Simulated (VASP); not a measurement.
# CdPbS2 (CuAu-ordered zincblende type (invented)) (P-4m2) in VASP: notebook

The runs below take CdPbS2 (CuAu-ordered zincblende type (invented)) through single point, relaxation of the atoms, with PBEsol.

All numbers are computed with VASP 6.6.1; they aren't measurements. Logs are shortened: lines on timing, memory, paths and dates and some standing lists are left out, and cuts for length are marked.

## Step 1: The cell of the first run

It takes space group P-4m2 (No. 115, tetragonal). Conventional cell: a = 4.311 Å, b = 4.311 Å, c = 6.363 Å, α = 90.00°, β = 90.00°, γ = 90.00°. Cd (site symmetry -4m2) has 4 S at 2.55 Å within 3.4 Å. Pb (site symmetry -4m2) has 4 S at 2.82 Å within 3.7 Å. Within 3.4 Å of S (site symmetry 2mm) lie 2 Cd at 2.55 Å and 2 Pb at 2.82 Å.

## Step 2: Single point, PBEsol (strain zz of +0.005, then relaxed in part)

INCAR

```
PREC = Accurate ; ENCUT = 520
EDIFF = 1E-6 ; ISMEAR = 0
SIGMA = 0.01 ; LREAL = False
LASPH = True ; NELM = 80
ALGO = Normal ; ISIF = 2
LWAVE = False ; LCHARG = True
GGA = PS ; LELF = True
LVHAR = True ; NBANDS = 27
```

KPOINTS

```
Automatic mesh
0
Gamma
  6 6 4
```

POSCAR

```
CdPbS2
1.0
    4.3114907820      0.0000000000      0.0000000000
    0.0000000000      4.3114907820      0.0000000000
    0.0000000000      0.0000000000      6.3626680150
Cd Pb S
1 1 2
Direct
    0.0000000000      0.0000000000      0.0000000000
    0.5000000000      0.5000000000      0.5000000000
    0.0000000000      0.5000000000      0.2138321188
    0.5000000000      0.0000000000      0.7861678812
```

Potentials or basis: VASP PAW PBE potentials, release 64 (Cd, Pb_d, S).

On the command line:

```bash
cat potpaw_PBE.64/Cd/POTCAR potpaw_PBE.64/Pb_d/POTCAR potpaw_PBE.64/S/POTCAR > POTCAR
mpirun -np 1 vasp_std > vasp.out
```

OUTCAR:

```text
PREC = Accurate
   ENCUT = 520
   EDIFF = 1E-6
   ISMEAR = 0
   LREAL = False
   LASPH = True
   NELM = 80
   ISIF = 2
   GGA = PS

 ion  position               nearest neighbor table
   1  0.000  0.000  0.000-   3 2.55   4 2.55   3 2.55   4 2.55
   2  0.500  0.500  0.500-   3 2.82   4 2.82   4 2.82   3 2.82
   3  0.000  0.500  0.214-   1 2.55   1 2.55   2 2.82   2 2.82
   4  0.500  0.000  0.786-   1 2.55   1 2.55   2 2.82   2 2.82

  LATTYP: Found a simple tetragonal cell.
 ALAT       =     4.3114907820
 C/A-ratio  =     1.4757466354

  Lattice vectors:

 A1 = (   4.3114907820,   0.0000000000,   0.0000000000)
 A2 = (   0.0000000000,   4.3114907820,   0.0000000000)
 A3 = (   0.0000000000,   0.0000000000,   6.3626680150)

Analysis of symmetry for initial positions (statically):
=====================================================================
 Subroutine PRICEL returns:
 Original cell was already a primitive cell.

 Routine SETGRP: Setting up the symmetry group for a
 simple tetragonal supercell.

 Subroutine GETGRP returns: Found  8 space group operations
 (whereof  8 operations were pure point group operations)
 out of a pool of 16 trial point group operations.

The static configuration has the point symmetry D_2d.

Analysis of symmetry for dynamics (positions and initial velocities):
=====================================================================
 Subroutine PRICEL returns:
 Original cell was already a primitive cell.

 Routine SETGRP: Setting up the symmetry group for a
 simple tetragonal supercell.

 Subroutine GETGRP returns: Found  8 space group operations
 (whereof  8 operations were pure point group operations)
 out of a pool of 16 trial point group operations.

The dynamic configuration has the point symmetry D_2d.

 Subroutine INISYM returns: Found  8 space group operations
 (whereof  8 operations are pure point group operations),
 and found     1 'primitive' translations

----------------------------------------------------------------------------------------

                                     Primitive cell

  volume of cell :     118.2753

  direct lattice vectors                    reciprocal lattice vectors
     4.311490782  0.000000000  0.000000000     0.231938337  0.000000000  0.000000000
     0.000000000  4.311490782  0.000000000     0.000000000  0.231938337  0.000000000
     0.000000000  0.000000000  6.362668015     0.000000000  0.000000000  0.157166773

  length of vectors
     4.311490782  4.311490782  6.362668015     0.231938337  0.231938337  0.157166773

  position of ions in fractional coordinates (direct lattice)
     0.000000000  0.000000000  0.000000000
     0.500000000  0.500000000  0.500000000
     0.000000000  0.500000000  0.213832119
     0.500000000  0.000000000  0.786167881

  ion indices of the primitive-cell ions
   primitive index   ion index
                 1           1
                 2           2
                 3           3
                 4           4

----------------------------------------------------------------------------------------

 KPOINTS: Automatic mesh

Automatic generation of k-mesh.
 Grid dimensions read from file:
 generate k-points for:    6    6    4

 Generating k-lattice:

  Cartesian coordinates                     Fractional coordinates (reciprocal lattice)
     0.038656389  0.000000000  0.000000000     0.166666667  0.000000000  0.000000000
     0.000000000  0.038656389  0.000000000     0.000000000  0.166666667  0.000000000
     0.000000000  0.000000000  0.039291693     0.000000000  0.000000000  0.250000000

  Length of vectors
     0.038656389  0.038656389  0.039291693

  Shift w.r.t. Gamma in fractional coordinates (k-lattice)
     0.000000000  0.000000000  0.000000000

 Subroutine IBZKPT returns following result:
 ===========================================

 Found     30 irreducible k-points:

 Following reciprocal coordinates:
            Coordinates               Weight
  0.000000  0.000000  0.000000      1.000000
  0.166667  0.000000  0.000000      4.000000
  0.333333  0.000000  0.000000      4.000000
  0.500000  0.000000  0.000000      2.000000
  0.166667  0.166667  0.000000      4.000000
  0.333333  0.166667  0.000000      8.000000
[... 16 lines left out ...]
  0.333333  0.000000  0.500000      4.000000
  0.500000  0.000000  0.500000      2.000000
 [... further k-points ...]
   k-points           NKPTS =     30   k-points in BZ     NKDIM =     30   number of bands    NBANDS=     27
   number of dos      NEDOS =    301   number of ions     NIONS =      4
   total plane-waves  NPLWV =  49152
   dimension x,y,z NGX =    32 NGY =   32 NGZ =   48
   dimension x,y,z NGXF=    64 NGYF=   64 NGZF=   96
   ions per type =               1   1   2
   NGX,Y,Z   is equivalent  to a cutoff of  12.34, 12.34, 12.54 a.u.
   NGXF,Y,Z  is equivalent  to a cutoff of  24.68, 24.68, 25.08 a.u.
 SYSTEM =  unknown system
   PREC   = accura    normal or accurate (medium, high low for compatibility)
   ISTART =      0    job   : 0-new  1-cont  2-samecut
   ICHARG =      2    charge: 1-file 2-atom 10-const
   ISPIN  =      1    spin polarized calculation?
   LNONCOLLINEAR =      F non collinear calculations
   LSORBIT =      F    spin-orbit coupling
   LASPH  =      T    aspherical Exc in radial PAW
   ENCUT  =  520.0 eV  38.22 Ry    6.18 a.u.   8.02  8.02 11.83*2*pi/ulx,y,z
   NELM   =     80;   NELMIN=  2; NELMDL= -5     # of ELM steps
   EDIFF  = 0.1E-05   stopping-criterion for ELM
   LREAL  =      F    real-space projection
   EDIFFG = 0.1E-04   stopping-criterion for IOM
   NSW    =      0    number of steps for IOM
   IBRION =     -1    ionic relax: 0-MD 1-quasi-New 2-CG
   NFREE  =      0    steps in history (QN), initial steepest desc. (CG)
   ISIF   =      2    stress and relaxation
   ISYM   =      2    0-nonsym 1-usesym 2-fastsym
   POTIM  = 0.5000    time-step for ionic-motion
   TEBEG  =    0.0;   TEEND  =   0.0 temperature during run
   PSTRESS=    0.0 pullay stress
   NELECT =      38.0000    total number of electrons
   NUPDOWN=      -1.0000    fix difference up-down
   EMIN   =  10.00;   EMAX   =-10.00  energy-range for DOS
   EFERMI =   0.00;   METHOD = LEGACY
   ISMEAR =     0;   SIGMA  =   0.01  broadening in eV -4-tet -1-fermi 0-gaus
   EFERMI_NEDOS =   21; number of points for ismear=-14 and -15
   IALGO  =     38    algorithm
   IMIX   =      4    mixing-type and parameters
     AMIX     =   0.40;   BMIX     =  1.00
     AMIX_MAG =   1.60;   BMIX_MAG =  1.00
  volume/ion in A,a.u.               =      29.57       199.54
  Fermi-wavevector in a.u.,A,eV,Ry     =   1.121256  2.118866 17.105437  1.257214
  Thomas-Fermi vector in A             =   2.257908
   LORBIT       =      0    0 simple, 1 ext, 2 COOP (PROOUT), +10 PAW based schemes
   GGA     = PS    functional components
   LHFCALC =     F    Hartree Fock is set to
   AEXX    =    0.0000 exact exchange contribution
   IVDW    =     0    specifies the selected vdW correction
   LEPSILON=     F    determine dielectric tensor
   LRPA    =     F    only Hartree local field effects (RPA)
 non-spin polarized calculation
 Gauss-broadening in eV      SIGMA  =   0.01
  energy-cutoff  :      520.00
  volume of cell :      118.28
 maximum number of plane-waves:      3240
   NGX = 17   NGY = 17   NGZ = 23

 number of electron      37.9999997 magnetization

 Free energy of the ion-electron system (eV)
  ---------------------------------------------------
  ext. energy  EPLUGINS =         0.00000000
  ---------------------------------------------------
  free energy    TOTEN  =       -15.59053630 eV

  energy without entropy =      -15.59053630  energy(sigma->0) =      -15.59053630

 E-fermi :   2.7553     XC(G=0):  -8.7930

 val. band max:        2.6451314156   @ k =   0.5000   0.5000   0.5000
 cond. band min:       3.6924961152   @ k =   0.5000   0.0000   0.5000
 fundamental gap:      1.0473646996
 Fermi energy:         2.7553461460

 k-point     1 :       0.0000    0.0000    0.0000
  band No.  band energies     occupation
      1     -14.0255      2.00000
      2     -13.9331      2.00000
      3     -13.9153      2.00000
      4     -13.9153      2.00000
      5     -13.8848      2.00000
      6     -10.2672      2.00000
[... 19 lines left out ...]
     26      10.0147      0.00000
     27      10.7911      0.00000

 k-point     2 :       0.1667    0.0000    0.0000
  band No.  band energies     occupation
      1     -14.0163      2.00000
      2     -13.9357      2.00000
      3     -13.9265      2.00000
      4     -13.9149      2.00000
      5     -13.8820      2.00000
      6     -10.1681      2.00000
[... 19 lines left out ...]
     26       9.7125      0.00000
     27      10.2020      0.00000

 k-point     3 :       0.3333    0.0000    0.0000
  band No.  band energies     occupation
      1     -13.9971      2.00000
      2     -13.9503      2.00000
      3     -13.9409      2.00000
      4     -13.9141      2.00000
      5     -13.8756      2.00000
      6      -9.9289      2.00000
[... 19 lines left out ...]
     26       9.3498      0.00000
     27       9.9071      0.00000

 k-point     4 :       0.5000    0.0000    0.0000
  band No.  band energies     occupation
      1     -13.9836      2.00000
      2     -13.9664      2.00000
      3     -13.9435      2.00000
      4     -13.9137      2.00000
      5     -13.8720      2.00000
      6      -9.7527      2.00000
[... 19 lines left out ...]
     26       8.9873      0.00000
     27      10.8623      0.00000

 k-point     5 :       0.1667    0.1667    0.0000
  band No.  band energies     occupation
      1     -14.0072      2.00000
      2     -13.9384      2.00000
      3     -13.9280      2.00000
      4     -13.9237      2.00000
      5     -13.8795      2.00000
      6     -10.0719      2.00000
[... 19 lines left out ...]
     26       9.0691      0.00000
     27      10.1239      0.00000

 k-point     6 :       0.3333    0.1667    0.0000
  band No.  band energies     occupation
      1     -13.9883      2.00000
      2     -13.9493      2.00000
      3     -13.9439      2.00000
      4     -13.9238      2.00000
      5     -13.8736      2.00000
      6      -9.8415      2.00000
[... 444 lines left out ...]
      1     -14.0260      2.00000
      2     -13.9331      2.00000
      3     -13.9154      2.00000
      4     -13.9154      2.00000
      5     -13.8841      2.00000
      6     -10.0040      2.00000
[... 19 lines left out ...]
     26       9.6683      0.00000
     27       9.6805      0.00000

 k-point    22 :       0.1667    0.0000    0.5000
  band No.  band energies     occupation
      1     -14.0168      2.00000
      2     -13.9357      2.00000
      3     -13.9268      2.00000
      4     -13.9150      2.00000
      5     -13.8813      2.00000
      6      -9.9358      2.00000
[... 19 lines left out ...]
     26       9.3312      0.00000
     27       9.9475      0.00000

 k-point    23 :       0.3333    0.0000    0.5000
  band No.  band energies     occupation
      1     -13.9975      2.00000
      2     -13.9511      2.00000
      3     -13.9409      2.00000
      4     -13.9143      2.00000
      5     -13.8750      2.00000
      6      -9.8050      2.00000
[... 19 lines left out ...]
     26       8.7012      0.00000
     27      10.6391      0.00000

 k-point    24 :       0.5000    0.0000    0.5000
  band No.  band energies     occupation
      1     -13.9836      2.00000
      2     -13.9677      2.00000
      3     -13.9435      2.00000
      4     -13.9139      2.00000
      5     -13.8714      2.00000
      6      -9.7445      2.00000
[... 19 lines left out ...]
     26       8.8270      0.00000
     27      10.3635      0.00000

 [... further k-points ...]

------------------------ aborting loop because EDIFF is reached ----------------------------------------

  FORCE on cell =-STRESS in cart. coord.  units (eV):
  Direction    XX          YY          ZZ          XY          YZ          ZX
  --------------------------------------------------------------------------------------
  -------------------------------------------------------------------------------------
  Total       -0.0642932     -0.0642932     -0.1450533      0.0000000      0.0000000      0.0000000
  in kB       -0.8709267     -0.8709267     -1.9649156      0.0000000      0.0000000      0.0000000
  external PRESSURE =      -1.2355896 kB  Pullay stress =       0.0000000 kB

 VOLUME and BASIS-vectors are now :
 -----------------------------------------------------------------------------
  energy-cutoff  :      520.00
  volume of cell :      118.28
      direct lattice vectors                 reciprocal lattice vectors
     4.311490782  0.000000000  0.000000000     0.231938337  0.000000000  0.000000000
     0.000000000  4.311490782  0.000000000     0.000000000  0.231938337  0.000000000
     0.000000000  0.000000000  6.362668015     0.000000000  0.000000000  0.157166773

 POSITION                                       TOTAL-FORCE (eV/Angst)
 -----------------------------------------------------------------------------------
      0.00000      0.00000      0.00000         0.000000     -0.000000      0.000000
      2.15575      2.15575      3.18133         0.000000      0.000000      0.000000
      0.00000      2.15575      1.36054        -0.000000     -0.000000      0.034666
      2.15575      0.00000      5.00213         0.000000     -0.000000     -0.034666
 -----------------------------------------------------------------------------------
    total drift:                                0.000000      0.000000     -0.000000

  FREE ENERGIE OF THE ION-ELECTRON SYSTEM (eV)
  ---------------------------------------------------
  free  energy   TOTEN  =       -15.5905363034 eV

  energy  without entropy=      -15.5905363034  energy(sigma->0) =      -15.59053630
```

Run time: 55 s. Hardware: 1 thread of Intel Xeon Platinum 8259CL at 2.50GHz (Skylake/Cascade Lake), shared host; peak memory 0.27 GiB.

What came out:

```
Free energy            : -15.5905 eV
Pressure               : -0.1 GPa
Largest force          : 0.035 eV/Å
Band gap on the k mesh : 1.05 eV (least direct gap 1.31 eV)
```

Forces on the atoms (eV/Å):
```
Cd   0.000  0.000  0.000
Pb   0.000  0.000  0.000
S    0.000  0.000  0.035
S    0.000  0.000 -0.035
```

Stress tensor (GPa, compression positive):
```
-0.09  0.00  0.00
 0.00 -0.09  0.00
 0.00  0.00 -0.20
```

Levels at points of the mesh, in eV from the valence-band top:
| k point | band 15 | band 16 | band 17 | band 18 | band 19 | band 20 | band 21 | band 22 | band 23 | band 24 |
| --- | --- | --- | --- | --- | --- | --- | --- | --- | --- | --- |
| (0.00, 0.00, 0.00) | -2.75 | -2.33 | -1.51 | -1.19 | -1.19 | 1.69 | 2.03 | 3.23 | 3.23 | 4.14 |
| (0.50, 0.00, 0.00) | -3.52 | -2.94 | -1.91 | -1.75 | -0.27 | 2.58 | 2.97 | 3.08 | 3.70 | 5.34 |
| (0.50, 0.50, 0.00) | -3.07 | -2.97 | -2.97 | -2.57 | -0.71 | 1.18 | 1.18 | 3.33 | 5.59 | 6.72 |
| (0.00, 0.00, 0.50) | -2.27 | -2.27 | -1.87 | -1.87 | -0.13 | 1.17 | 2.91 | 3.01 | 3.82 | 3.82 |
| (0.50, 0.00, 0.50) | -2.31 | -1.90 | -1.81 | -1.74 | -1.66 | 1.05 | 3.45 | 3.73 | 3.88 | 5.77 |
| (0.50, 0.50, 0.50) | -3.38 | -3.25 | -3.25 | -2.83 | 0.00 | 2.52 | 2.52 | 4.47 | 4.77 | 4.77 |

Caveat: the cell differs from its parent crystal (strain zz of +0.005, then relaxed in part); the PAW data sets were made with another functional, which shifts forces and pressure a little; spin-orbit coupling is left out, which moves the levels of the heavy elements. A k mesh can miss the band edges.

## Step 3: Relaxation of the atoms, PBEsol (strain zz of +0.005)

INCAR

```
SYSTEM = CdPbS2
PREC = Accurate
ENCUT = 520
EDIFF = 1E-6
ISMEAR = 0
SIGMA = 0.01
LREAL = .False.
LASPH = .True.
NELM = 80
ALGO = Normal
ISIF = 2
LWAVE = .False.
LCHARG = .False.
GGA = PS
IBRION = 2
NSW = 50
EDIFFG = -0.002
```

KPOINTS

```
regular mesh
0
Gamma
  6 6 4
  0 0 0
```

POSCAR, as its differences from that of step 2:

```diff
@@ -10,3 +10,3 @@
     0.5000000000      0.5000000000      0.5000000000
-    0.0000000000      0.5000000000      0.2138321188
-    0.5000000000      0.0000000000      0.7861678812
+    0.0000000000      0.5000000000      0.2136100115
+    0.5000000000      0.0000000000      0.7863899885
```

Potentials or basis: VASP PAW PBE potentials, release 64 (Cd, Pb_d, S).

On the command line:

```bash
cat potpaw_PBE.64/Cd/POTCAR potpaw_PBE.64/Pb_d/POTCAR potpaw_PBE.64/S/POTCAR > POTCAR
mpirun -np 1 vasp_std > vasp.out
```

It took 81 s on 1 thread of Intel Xeon Platinum 8259CL at 2.50GHz (Skylake/Cascade Lake), shared host; peak memory 0.27 GiB.

It converged, with:

| Property | Result |
| --- | --- |
| Free energy | -15.5907 eV |
| Energy gained by relaxing | 0.1 meV/atom |
| Ionic steps | 3 |
| Pressure after relaxing | -0.1 GPa |
| Band gap on the k mesh | 1.04 eV (least direct gap 1.31 eV) |

Stress tensor (GPa, compression positive):
```
-0.09  0.00  0.00
 0.00 -0.09  0.00
 0.00  0.00 -0.17
```

The path:
| step | energy change (eV) | largest force (eV/Å) | pressure (GPa) |
| --- | --- | --- | --- |
| 1 | 0.0000 | 0.0458 | -0.13 |
| 2 | -0.0002 | 0.0279 | -0.12 |
| 3 | -0.0003 | 0.0013 | -0.11 |

Final structure:
```xyz
4
Lattice="4.3115 0.0000 0.0000 0.0000 4.3115 0.0000 0.0000 0.0000 6.3627" Properties=species:S:1:pos:R:3 pbc="T T T"
Cd    0.0000    0.0000    0.0000
Pb    2.1557    2.1557    3.1813
S     0.0000    2.1557    1.3648
S     2.1557    0.0000    4.9979
```

Levels at points of the mesh, in eV from the valence-band top:
| k point | band 17 | band 18 | band 19 | band 20 | band 21 | band 22 |
| --- | --- | --- | --- | --- | --- | --- |
| (0.00, 0.00, 0.00) | -1.52 | -1.20 | -1.20 | 1.67 | 2.01 | 3.23 |
| (0.50, 0.00, 0.00) | -1.93 | -1.76 | -0.27 | 2.57 | 2.96 | 3.08 |
| (0.50, 0.50, 0.00) | -2.98 | -2.58 | -0.71 | 1.18 | 1.18 | 3.31 |
| (0.00, 0.00, 0.50) | -1.88 | -1.88 | -0.14 | 1.16 | 2.89 | 3.00 |
| (0.50, 0.00, 0.50) | -1.83 | -1.74 | -1.66 | 1.04 | 3.45 | 3.73 |
| (0.50, 0.50, 0.50) | -3.26 | -2.84 | 0.00 | 2.52 | 2.52 | 4.44 |

Caveat: the cell differs from its parent crystal (strain zz of +0.005); the PAW data sets were made with another functional, which shifts forces and pressure a little; spin-orbit coupling is left out, which moves the levels of the heavy elements. A k mesh can miss the band edges.
